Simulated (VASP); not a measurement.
Calculation: PBEsol GGA, VASP's PBE PAW potentials (set 64) (plane waves; VASP 6.6.1).

Input for VASP

**INCAR**
```
ISIF = 2   # forces and stress, cell fixed
NELM = 100   # most electronic steps
LREAL = F   # projection in real space or not
ISMEAR = 0   # Gaussian
PREC = Accurate
ALGO = Normal
GGA = PS
LCHARG = F
SYSTEM = GaN
SIGMA = 0.05   # width (eV)
ENCUT = 600
LASPH = T   # aspherical one-centre terms
LWAVE = F
EDIFF = 1E-7   # SCF stop (eV)
LMAXMIX = 4
```

File POSCAR:
```
GaN
2.2476660
  0.0000000000   0.9999998815   0.9999998815
  0.9999998815   0.0000000000   0.9999998815
  0.9999998815   0.9999998815   0.0000000000
Ga N
1 1
direct
  0.0000000000   0.0000000000   0.0000000000
  0.2333160245   0.2666839755   0.2666839755
```

**KPOINTS**
```
Automatic mesh
0
gamma
 10 10 10
```

POTCAR, in this order: Ga_d N (PBE.64 set). Program: vasp_std.

Predict the energy per atom (σ→0), largest force, band gap (on the k-mesh).

The energy per atom (σ→0) comes out as -6.545 eV/atom and the band gap (on the k-mesh) is 1.60 eV. The largest force is 0.912 eV/Å.

### OSZICAR
```
...
DAV:   7    -0.131111346061E+02    0.85943E-02   -0.32225E-01  4451   0.734E+00    0.170E+00
DAV:   8    -0.130940629992E+02    0.17072E-01   -0.64435E-02  5371   0.378E+00    0.695E-01
DAV:   9    -0.130898670256E+02    0.41960E-02   -0.18701E-02  6864   0.336E+00    0.164E-01
DAV:  10    -0.130899786699E+02   -0.11164E-03   -0.14915E-03  5103   0.642E-01    0.652E-02
DAV:  11    -0.130899530466E+02    0.25623E-04   -0.15716E-04  6644   0.242E-01    0.988E-03
DAV:  12    -0.130899548927E+02   -0.18461E-05   -0.12308E-05  5097   0.525E-02    0.328E-03
DAV:  13    -0.130899548023E+02    0.90459E-07   -0.56046E-07  4939   0.783E-03
   1 F= -.13089955E+02 E0= -.13089955E+02  d E =-.161055E-18
```

The compound is GaN in the zinc blende structure, a metastable form; wurtzite is the usual one. This cell was strained or had an atom moved on purpose.
